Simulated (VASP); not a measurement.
All values below come from PBE GGA, VASP's PBE PAW potentials (set 64) (plane waves; VASP 6.6.1).

A VASP calculation is set up with these files.

**KPOINTS**
```
kpoints
0
G
  10 10 10
0 0 0
```

**INCAR**
```
# general
SYSTEM   =  CaO
PREC     =  Accurate
ENCUT    =  620
LREAL    =  F
LASPH    =  T

# electronic loop
EDIFF    =  1E-6
NELM     =  100
ALGO     =  Normal

# smearing
ISMEAR   =  0
SIGMA    =  0.05

# functional
GGA      =  PE

# ions
IBRION   =  2
NSW      =  40
ISIF     =  3
EDIFFG   =  -0.02
PSTRESS  =  450

# output
LWAVE    =  F
LCHARG   =  F
```

### POSCAR
```
CaO
1.0
  0.0000000000   2.2271668907   2.2271668907
  2.2271668907   0.0000000000   2.2271668907
  2.2271668907   2.2271668907   0.0000000000
Ca O
1 1
Cart
  2.2271668907   0.0000000000   2.2271668907
  2.2271668907   2.2271668907   2.2271668907
```

POTCAR, in this order: Ca_sv O (PBE.64 set). Program: vasp_std.

Task: Estimate the energy per atom (σ→0) and band gap (on the k-mesh).

Result: 
```
Item                               Value
------------------------  --------------
energy per atom (σ→0)     -6.049 eV/atom
band gap (on the k-mesh)         3.42 eV
```

OSZICAR:
```
...
DAV:   7    -0.121032644832E+02    0.19850E-01   -0.59509E-01  1456   0.819E+00    0.167E+00
DAV:   8    -0.121003869611E+02    0.28775E-02   -0.72841E-02  1340   0.337E+00    0.405E-01
DAV:   9    -0.120986116502E+02    0.17753E-02   -0.21679E-02  1356   0.149E+00    0.128E-01
DAV:  10    -0.120988310494E+02   -0.21940E-03   -0.18343E-03  1320   0.469E-01    0.410E-02
DAV:  11    -0.120989352349E+02   -0.10419E-03   -0.27056E-04  1516   0.153E-01    0.306E-02
DAV:  12    -0.120989174627E+02    0.17772E-04   -0.72635E-05  1320   0.106E-01    0.194E-03
DAV:  13    -0.120989179029E+02   -0.44024E-06   -0.46262E-06  1424   0.237E-02
   1 F= -.58932260E+01 E0= -.58932260E+01  d E =-.589323E+01
```

The compound is CaO in the rock salt structure. It was relaxed first under an external pressure of 45 GPa. With PSTRESS set, F and E0 in the last line of OSZICAR include the pV term, so they are enthalpies per cell; the energy per atom leaves that term out.
